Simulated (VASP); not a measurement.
Method: HSE06 screened hybrid, VASP's PBE PAW potentials (set 64) (plane waves; VASP).

Input for VASP

### KPOINTS
```
Automatic mesh
0
Gamma
1 1 1
0 0 0
```

POSCAR:
```
Ga32P31
1
   11.0671092088     0.0000000000     0.0000000000
    0.0000000000    11.0671092088     0.0000000000
    0.0000000000     0.0000000000    11.0671092088
Ga P
32 31
Direct
  0.5000056452   0.9989143013   0.0030298333
  0.7535602967   0.2469706165   0.9954992077
  0.7502151842   0.0019661658   0.2512652296
  0.0011133268   0.9987096222   0.0013950321
  0.2493103608   0.2498524172   0.0022150897
  0.4971148244   0.5033007438   0.9956382725
  0.7503712729   0.7504692271   0.0022639492
  0.2536404330   0.0038107017   0.2521677048
  0.5182028983   0.2682590519   0.2469459080
  0.7304012021   0.4809227337   0.2476399072
  0.4997999325   0.0032823900   0.4974509117
  0.7389545904   0.2612876016   0.5049637806
  0.7503718485   0.9983048197   0.7485288702
  0.0011854057   0.4997534465   0.0031323547
  0.2493969679   0.7502037424   0.0013242540
  0.9979432839   0.2497667045   0.2514392425
  0.2525778266   0.5001358893   0.2514179369
  0.4996049284   0.7477413109   0.2512251733
  0.9974466491   0.0024628918   0.4987344380
  0.2533579144   0.2499887442   0.4981017563
  0.5137459350   0.4864213373   0.5027825843
  0.7501352217   0.7471577637   0.4979031749
  0.2495829178   0.9993893780   0.7489627469
  0.4972561907   0.2477445048   0.7543884860
  0.7524758243   0.5028909333   0.7539998672
  0.9960069287   0.7459129968   0.2522703424
  0.9967724244   0.5003105594   0.4972550992
  0.2526349593   0.7476285117   0.4980115678
  0.0019919716   0.2497097456   0.7484014710
  0.2484545800   0.5003755253   0.7476920549
  0.4997003385   0.7517214615   0.7476905616
  0.0003020828   0.7497099484   0.7487742134
  0.6281986328   0.1258607065   0.1231668779
  0.8741040278   0.3720830565   0.1236242428
  0.8676438903   0.1323207553   0.3789193082
  0.1240917762   0.1249563125   0.1276869958
  0.3758042944   0.3779247173   0.1228842950
  0.6221842946   0.6243347198   0.1231971547
  0.8749530971   0.8756498442   0.1276989279
  0.3850157675   0.1354580916   0.3696823285
  0.8641228992   0.6145813201   0.3696248168
  0.6224582585   0.1251463405   0.6275078510
  0.8751756984   0.3776101027   0.6274976976
  0.8782114427   0.1220547465   0.8716657740
  0.1258858675   0.6248081460   0.1280163614
  0.3747428871   0.8741453299   0.1278684311
  0.1252183000   0.3750097487   0.3749589873
  0.3830022933   0.6171798530   0.3792099928
  0.6248012516   0.8749930703   0.3747517734
  0.1267387109   0.1252340787   0.6222797423
  0.3756057325   0.3727288597   0.6272368347
  0.6273388615   0.6246931875   0.6268694802
  0.8747604282   0.8733375594   0.6224701406
  0.3729584497   0.1224288083   0.8784207333
  0.6252095394   0.3751299443   0.8753277546
  0.8774536988   0.6266701426   0.8784704462
  0.1246499700   0.8749885437   0.3745716797
  0.1235007091   0.6248593604   0.6217223467
  0.3751562238   0.8768084743   0.6218633250
  0.1252856912   0.3752178645   0.8754778519
  0.3723766305   0.6276192116   0.8712440130
  0.6249122242   0.8747928816   0.8756311039
  0.1250332844   0.8743434341   0.8748067099
```

### INCAR
```
SYSTEM = Ga32P31
PREC = Normal
ENCUT = 400
EDIFF = 1E-5
NELM = 50
ALGO = Normal
LREAL = Auto
LASPH = .TRUE.
ISMEAR = 0
SIGMA = 0.05
GGA = PE
LMAXMIX = 4
LWAVE = .FALSE.
LCHARG = .FALSE.
NELMIN = 4
ISYM = 0
NELECT = 249.0
ISPIN = 2
NUPDOWN = 3
MAGMOM = 63*0.0476
LORBIT = 10
HFSCREEN = 0.2
AEXX = 0.25
LHFCALC = .TRUE.
PRECFOCK = Fast
ISIF = 0
```

POTCAR, in this order: Ga P (PBE.64 set). Program: vasp_gam. Read from the step before: WAVECAR.

Output

### OSZICAR
```
       N       E                     dE             d eps       ncg     rms          rms(c)
DAV:   1    -0.336905558844E+03   -0.33691E+03   -0.16537E+01   636   0.107E+01    0.104E+01
DAV:   2    -0.337028776668E+03   -0.12322E+00   -0.53503E-01   705   0.125E+00    0.695E+00
DAV:   3    -0.337000549663E+03    0.28227E-01   -0.30883E-02   732   0.318E-01    0.403E+00
DAV:   4    -0.336999719623E+03    0.83004E-03   -0.12900E-02   732   0.211E-01    0.228E+00
DAV:   5    -0.337006030764E+03   -0.63111E-02   -0.12705E-02   720   0.208E-01    0.126E+00
DAV:   6    -0.337004370126E+03    0.16606E-02   -0.51078E-03   711   0.131E-01    0.688E-01
DAV:   7    -0.337003600863E+03    0.76926E-03   -0.10314E-03   720   0.603E-02    0.378E-01
DAV:   8    -0.337003328745E+03    0.27212E-03   -0.22794E-04   723   0.289E-02    0.205E-01
DAV:   9    -0.337003246804E+03    0.81941E-04   -0.86231E-05   702   0.168E-02    0.108E-01
DAV:  10    -0.337003225744E+03    0.21061E-04   -0.30525E-05   405   0.900E-03    0.594E-02
DAV:  11    -0.337003222510E+03    0.32336E-05   -0.23616E-05   396   0.692E-03
   1 F= -.33700322E+03 E0= -.33700313E+03  d E =-.190716E-03  mag=     3.0000
```

**OUTCAR**
```
------------------------ aborting loop because EDIFF is reached ----------------------------------------
  volume of cell :     1355.51
      direct lattice vectors                 reciprocal lattice vectors
    11.067109209  0.000000000  0.000000000     0.090357832  0.000000000  0.000000000
     0.000000000 11.067109209  0.000000000     0.000000000  0.090357832  0.000000000
     0.000000000  0.000000000 11.067109209     0.000000000  0.000000000  0.090357832
  FREE ENERGIE OF THE ION-ELECTRON SYSTEM (eV)
  ---------------------------------------------------
  free  energy   TOTEN  =      -337.0032225102 eV

  energy  without entropy=     -337.0030317940  energy(sigma->0) =     -337.00312715

  exchange ACFDT corr.  =         0.00000000  see jH, gK, PRB 81, 115126

 total charge

# of ion       s       p       d       tot
------------------------------------------
    1        1.080   1.254   0.162   2.497
    2        1.078   1.270   0.164   2.513
    3        1.076   1.262   0.163   2.502
    4        1.075   1.259   0.162   2.496
    5        1.080   1.254   0.162   2.496
    6        1.078   1.272   0.165   2.515
    7        1.080   1.255   0.162   2.497
    8        1.080   1.220   0.155   2.456
    9        1.113   1.012   0.114   2.239
   10        1.114   1.007   0.114   2.235
   11        1.076   1.259   0.163   2.498
   12        1.117   1.033   0.118   2.268
   13        1.081   1.252   0.162   2.494
   14        1.080   1.255   0.162   2.498
   15        1.075   1.258   0.162   2.495
   16        1.076   1.263   0.163   2.502
   17        1.076   1.263   0.163   2.502
   18        1.076   1.263   0.163   2.503
   19        1.082   1.226   0.156   2.464
   20        1.076   1.260   0.163   2.499
   21        1.122   1.022   0.115   2.259
   22        1.076   1.259   0.163   2.498
   23        1.075   1.258   0.162   2.496
   24        1.078   1.269   0.164   2.511
   25        1.078   1.270   0.164   2.512
   26        1.080   1.220   0.155   2.455
   27        1.075   1.259   0.163   2.497
   28        1.082   1.225   0.155   2.463
   29        1.081   1.253   0.162   2.496
   30        1.081   1.253   0.162   2.496
   31        1.080   1.251   0.162   2.493
   32        1.076   1.259   0.162   2.497
   33        1.015   1.506   0.000   2.521
   34        1.015   1.505   0.000   2.520
   35        1.018   1.485   0.000   2.503
   36        1.011   1.513   0.000   2.524
   37        1.015   1.506   0.000   2.521
   38        1.015   1.507   0.000   2.521
   39        1.011   1.513   0.000   2.525
   40        1.017   1.484   0.000   2.501
   41        1.018   1.483   0.000   2.500
   42        1.014   1.507   0.000   2.522
   43        1.014   1.507   0.000   2.522
   44        1.011   1.516   0.000   2.527
   45        1.011   1.513   0.000   2.525
   46        1.011   1.513   0.000   2.525
   47        1.012   1.508   0.000   2.520
   48        1.019   1.483   0.000   2.502
   49        1.012   1.508   0.000   2.520
   50        1.011   1.512   0.000   2.523
   51        1.015   1.507   0.000   2.522
   52        1.015   1.507   0.000   2.522
   53        1.011   1.512   0.000   2.524
   54        1.011   1.516   0.000   2.527
   55        1.013   1.504   0.000   2.517
   56        1.010   1.517   0.000   2.527
   57        1.024   1.479   0.000   2.502
   58        1.011   1.512   0.000   2.524
   59        1.011   1.512   0.000   2.524
   60        1.020   1.501   0.000   2.521
   61        1.011   1.516   0.000   2.527
   62        1.020   1.501   0.000   2.521
   63        1.010   1.516   0.000   2.525
--------------------------------------------------
tot         66.089  85.866   4.991 156.947

 magnetization (x)

# of ion       s       p       d       tot
------------------------------------------
    1       -0.003   0.006   0.006   0.009
    2       -0.004   0.009   0.007   0.012
    3       -0.004   0.008   0.008   0.012
    4       -0.003   0.003   0.006   0.005
    5       -0.003   0.006   0.006   0.009
    6       -0.004   0.009   0.007   0.012
    7       -0.003   0.006   0.006   0.009
    8       -0.002   0.000   0.005   0.003
    9        0.040   0.050   0.005   0.095
   10        0.042   0.050   0.005   0.098
   11       -0.003   0.007   0.006   0.011
   12        0.037   0.063   0.005   0.105
   13       -0.003   0.008   0.006   0.012
   14       -0.003   0.007   0.007   0.010
   15       -0.003   0.003   0.006   0.005
   16       -0.004   0.008   0.008   0.012
   17       -0.004   0.008   0.008   0.012
   18       -0.004   0.008   0.008   0.012
   19       -0.001   0.004   0.006   0.010
   20       -0.003   0.007   0.007   0.010
   21        0.049   0.070   0.004   0.123
   22       -0.003   0.008   0.007   0.011
...
```
(Selected blocks of OUTCAR.)

The cell is charged, with a uniform compensating background. The supercell is sampled at Γ alone, which is coarse: total energies, pressure and levels can be off, energies of defects by several tenths of an eV.

The cell is a supercell with a defect, built from GaP (zinc blende): vac_P, charge +2. The total moment is held at 3 μB (NUPDOWN = 3). This is an excited high-spin state, not the ground state: the highest filled spin-up level (3.54 eV) lies above the lowest empty spin-down level (2.44 eV). The cell's shape comes from a PBE relaxation.
